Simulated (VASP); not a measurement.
VASP runs on Ca2As (space group I4/mmm) share one base input (LDA (Ceperley-Alder, Perdew-Zunger), plane waves, VASP's LDA PAW potentials (set 64)) and change the settings named in each case.

**KPOINTS**
```
Automatic mesh
0
Gamma
5 5 5
0 0 0
```

**INCAR**
```
# general
SYSTEM   =  Ca2As
PREC     =  Accurate
ENCUT    =  300
LREAL    =  .FALSE.
LASPH    =  .TRUE.

# electronic loop
EDIFF    =  1E-6
NELM     =  100   # most electronic steps
ALGO     =  Normal   # blocked Davidson
LMAXMIX  =  4

# smearing
ISMEAR   =  0   # Gaussian
SIGMA    =  0.136   # width (eV)

# ions
ISIF     =  2   # forces and stress, cell fixed

# output
LWAVE    =  .FALSE.
LCHARG   =  .FALSE.
```

POSCAR:
```
Ca2As
7.9037650
 -0.2886162481   0.2886162481   1.0000000000
  0.2886162481  -0.2886162481   1.0000000000
  0.2886162481   0.2886162481  -1.0000000000
Ca As
4 2
Cartesian
  0.2886162481   0.0000000000   0.0000000000
  0.0000000000   0.2886162481   0.0000000000
  0.0000000000  -0.0000000000   0.6415800000
 -0.0000000000   0.0000000000   1.3584200000
  0.0000000000  -0.0000000000   0.2685200000
  0.0000000000  -0.0000000000   1.7314800000
```

POTCAR, in this order: Ca_sv As (LDA.64 set). Program: vasp_std.

| change | E(σ→0) (eV/atom) | pressure (GPa) | largest force (eV/Å) | −TS (eV) |
|---|---|---|---|---|
| base run | -4.2765 | -3.32 | 0.073 | -0.0211 |
| GGA = PS, POTCAR Ca_sv As (PBE.64 set) | -4.0863 | ? | ? | ? |
| GGA_COMPAT = .FALSE., LNONCOLLINEAR = .TRUE., LSORBIT = .TRUE., MAGMOM = 0.0 0.0 0.0 0.0 0.0 0.0 0.0 0.0 0.0 0.0 0.0 0.0 0.0 0.0 0.0 0.0 0.0 0.0, program vasp_ncl | -4.2827 | -3.31 | 0.073 | -0.0211 |
| KPOINTS 6×6×6 Γ-centred mesh | -4.2775 | -3.27 | 0.074 | -0.0179 |

Problem. What belongs in the gaps?

Solution. 
- GGA = PS, POTCAR Ca_sv As (PBE.64 set), pressure (GPa): -1.44
- GGA = PS, POTCAR Ca_sv As (PBE.64 set), largest force (eV/Å): 0.048
- GGA = PS, POTCAR Ca_sv As (PBE.64 set), −TS (eV): -0.0196

Energies of different potentials or functionals have different zeros.  At 300 eV the pressure can carry a Pulay error. −TS isn't converged with the k-mesh: it moves more from 5×5×5 to 6×6×6 than with the change of functional, so its small shift there says little about the functional.

Left out are runs that ran out of time, are held back, or changed the cell or the kind of run, fixed moments of cells without a moment, rows past the twelfth, gaps on odd meshes, pressures of charged cells and columns that move by less than the noise.

The structure comes from a computed database's Ca2As entry (I4/mmm); how it stands against other phases isn't given here. The cell was not relaxed at this level, forces remain on its atoms.
